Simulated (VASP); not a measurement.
Here is a VASP 6.6.1 calculation.

File INCAR:

```
SYSTEM = HfW
PREC     = Accurate       ! precision mode
ENCUT    = 520            ! plane-wave cutoff, eV
EDIFF    = 1E-6           ! SCF threshold, eV
ISMEAR   = 0              ! smearing method
SIGMA    = 0.1            ! smearing width, eV
LREAL    = .FALSE.        ! projectors in reciprocal space
LASPH    = .TRUE.         ! aspherical terms in the spheres
NELM     = 100            ! most SCF steps
ALGO     = Fast           ! electronic algorithm
ISIF     = 2              ! what is computed and relaxed
LWAVE    = .FALSE.        ! write WAVECAR
LCHARG   = .TRUE.         ! write CHGCAR
GGA      = PE             ! functional
LELF     = .TRUE.         ! ELF
LVHAR    = .TRUE.       
NBANDS   = 45             ! bands
```

File KPOINTS:

```
regular mesh
0
G
  6 6 4
  0 0 0
```

POSCAR

```
HfW
1.0
    5.2630305698      0.0000000000      0.0000000000
   -2.6315152849      4.5579181743      0.0000000000
    0.0000000000      0.0000000000      4.2463087552
Hf W
3 3
Direct
    0.5000000000      0.0000000000      0.0000000000
    0.5000000000      0.5000000000      0.0000000000
    0.0000000000      0.5000000000      0.0000000000
    0.0000000000      0.0000000000      0.0000000000
    0.3333333333      0.6666666667      0.5000000000
    0.6666666667      0.3333333333      0.5000000000
```

Potentials or basis: VASP PAW PBE potentials, release 64 (Hf_pv, W_sv).

Run with:

```console
$ cat potpaw_PBE.64/Hf_pv/POTCAR potpaw_PBE.64/W_sv/POTCAR > POTCAR
$ mpirun -np 1 vasp_std > vasp.out
```

Q: What does it give for the pressure?

A: 52.1 GPa.

Q: Predict the band gap on the k mesh.

A: None (metal or under the smearing width).

Stress tensor (GPa, compression positive):
```
55.20  0.00  0.00
 0.00 55.20  0.00
 0.00  0.00 45.89
```

Caveat: the k mesh is coarse (spacing up to 0.37 Å⁻¹), so the values aren't converged; the pressure on the cell as given is tens of GPa. The run has no spin-orbit coupling, so splittings on Hf, W are missing.

Cost: the PBE single point behind this (6 atoms in its input) needed 66 s of wall time on one MPI rank of Intel Xeon 6975P-C (Granite Rapids). The host was shared with other jobs.
